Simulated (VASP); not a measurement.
Level of theory: SCAN meta-GGA, VASP's PBE PAW potentials (set 64) (plane waves; VASP).

A VASP calculation is set up with these files.

### POSCAR
```
VN
1
    0.0000000000     2.0685062857     2.0685062857
    2.0685062857     0.0000000000     2.0685062857
    2.0685062857     2.0685062857     0.0000000000
V N
1 1
Direct
  0.0000000000   0.0000000000   0.0000000000
  0.5000000000   0.5000000000   0.5000000000
```

### INCAR
```
ALGO = Normal
EDIFF = 1E-7
ENCUT = 520
ISIF = 2
ISMEAR = 1
LASPH = T
LCHARG = F
LMAXMIX = 4
LMIXTAU = T
LREAL = F
LWAVE = F
METAGGA = SCAN
NELM = 100
PREC = Accurate
SIGMA = 0.1
SYSTEM = VN
```

### KPOINTS
```
Regular mesh
0
G
 15 15 15
```

POTCAR, in this order: V_sv N (PBE.64 set). Program: vasp_std.

The resulting files:

### OUTCAR
```
 ion  position               nearest neighbor table
   1  0.000  0.000  0.000-   2 2.07   2 2.07   2 2.07   2 2.07   2 2.07   2 2.07
   2  0.500  0.500  0.500-   1 2.07   1 2.07   1 2.07   1 2.07   1 2.07   1 2.07
  LATTYP: Found a face centered cubic cell.
 ALAT       =     4.1370125714
 Subroutine PRICEL returns:
 Original cell was already a primitive cell.
 Subroutine GETGRP returns: Found 48 space group operations
The static configuration has the point symmetry O_h .
The dynamic configuration has the point symmetry O_h .
 Subroutine INISYM returns: Found 48 space group operations
 Subroutine IBZKPT returns following result:
 Found    120 irreducible k-points:

 Following reciprocal coordinates:
            Coordinates               Weight
  0.000000  0.000000  0.000000      1.000000
  0.066667  0.000000  0.000000      8.000000
  0.133333  0.000000  0.000000      8.000000
  0.200000  0.000000  0.000000      8.000000
  0.266667  0.000000  0.000000      8.000000
  0.333333  0.000000  0.000000      8.000000
  0.400000  0.000000  0.000000      8.000000
  0.466667  0.000000  0.000000      8.000000
  0.066667  0.066667  0.000000      6.000000
  0.133333  0.066667  0.000000     24.000000
  0.200000  0.066667  0.000000     24.000000
  0.266667  0.066667  0.000000     24.000000
  0.333333  0.066667  0.000000     24.000000
  0.400000  0.066667  0.000000     24.000000
  0.466667  0.066667  0.000000     24.000000
 -0.466667  0.066667  0.000000     24.000000
 -0.400000  0.066667  0.000000     24.000000
 -0.333333  0.066667  0.000000     24.000000
 -0.266667  0.066667  0.000000     24.000000
 -0.200000  0.066667  0.000000     24.000000
 -0.133333  0.066667  0.000000     24.000000
 -0.066667  0.066667  0.000000     12.000000
  0.133333  0.133333  0.000000      6.000000
  0.200000  0.133333  0.000000     24.000000
...
```

File OSZICAR:
```
       N       E                     dE             d eps       ncg     rms          rms(c)
DAV:   1     0.140275818717E+03    0.14028E+03   -0.10329E+04  3120   0.160E+03
DAV:   2    -0.313379063590E+02   -0.17161E+03   -0.16602E+03  3330   0.440E+02
DAV:   3    -0.395339856713E+02   -0.81961E+01   -0.80803E+01  3445   0.976E+01
DAV:   4    -0.396597154131E+02   -0.12573E+00   -0.12528E+00  3535   0.117E+01
DAV:   5    -0.396614539471E+02   -0.17385E-02   -0.17385E-02  3581   0.120E+00    0.328E+01
DAV:   6    -0.289786551780E+02    0.10683E+02   -0.40598E+01  4032   0.883E+01    0.996E+00
DAV:   7    -0.292832670921E+02   -0.30461E+00   -0.11057E+01  3678   0.442E+01    0.898E+00
DAV:   8    -0.291339209845E+02    0.14935E+00   -0.11076E+00  3404   0.139E+01    0.158E+00
DAV:   9    -0.290995558749E+02    0.34365E-01   -0.20434E-01  3140   0.564E+00    0.698E-01
DAV:  10    -0.290791622939E+02    0.20394E-01   -0.30650E-02  3120   0.286E+00    0.307E-01
DAV:  11    -0.290771354993E+02    0.20268E-02   -0.60404E-03  3150   0.109E+00    0.922E-02
DAV:  12    -0.290780614628E+02   -0.92596E-03   -0.46178E-04  3245   0.260E-01    0.574E-02
DAV:  13    -0.290783701050E+02   -0.30864E-03   -0.23088E-04  3150   0.159E-01    0.127E-02
DAV:  14    -0.290783555678E+02    0.14537E-04   -0.25873E-05  3120   0.635E-02    0.640E-03
DAV:  15    -0.290783506457E+02    0.49221E-05   -0.26986E-06  3150   0.233E-02    0.445E-03
DAV:  16    -0.290783501383E+02    0.50736E-06   -0.63262E-06  3120   0.374E-02    0.415E-03
DAV:  17    -0.290783421919E+02    0.79464E-05   -0.44926E-06  3125   0.320E-02    0.752E-04
DAV:  18    -0.290783422205E+02   -0.28568E-07   -0.10283E-07  1605   0.395E-03
   1 F= -.29078342E+02 E0= -.29078020E+02  d E =-.965848E-03
```

OUTCAR:
```
------------------------ aborting loop because EDIFF is reached ----------------------------------------
  FORCE on cell =-STRESS in cart. coord.  units (eV):
  Direction    XX          YY          ZZ          XY          YZ          ZX
  --------------------------------------------------------------------------------------
  Total       -1.0087209     -1.0087209     -1.0087209      0.0000000      0.0000000      0.0000000
  in kB      -91.3021629    -91.3021629    -91.3021629      0.0000000      0.0000000      0.0000000
  external PRESSURE =     -91.3021629 kB  Pullay stress =       0.0000000 kB
  volume of cell :       17.70
      direct lattice vectors                 reciprocal lattice vectors
     0.000000000  2.068506286  2.068506286    -0.241720319  0.241720319  0.241720319
     2.068506286  0.000000000  2.068506286     0.241720319 -0.241720319  0.241720319
     2.068506286  2.068506286  0.000000000     0.241720319  0.241720319 -0.241720319
 POSITION                                       TOTAL-FORCE (eV/Angst)
 -----------------------------------------------------------------------------------
      0.00000      0.00000      0.00000         0.000000      0.000000     -0.000000
      2.06851      2.06851      2.06851         0.000000      0.000000      0.000000
 -----------------------------------------------------------------------------------
    total drift:                                0.000000     -0.000000     -0.000000
  FREE ENERGIE OF THE ION-ELECTRON SYSTEM (eV)
  ---------------------------------------------------
  free  energy   TOTEN  =       -29.0783422205 eV

  energy  without entropy=      -29.0773763723  energy(sigma->0) =      -29.07802027
```
(Selected blocks of OUTCAR.)

The compound is VN in the rock salt structure, which distorts at low temperature. This cell is one point of a volume scan, at 1.03 of the reference volume. The run is not spin-polarised, so no magnetic state was tried. VASP warned that the highest band is occupied, so more bands are needed.
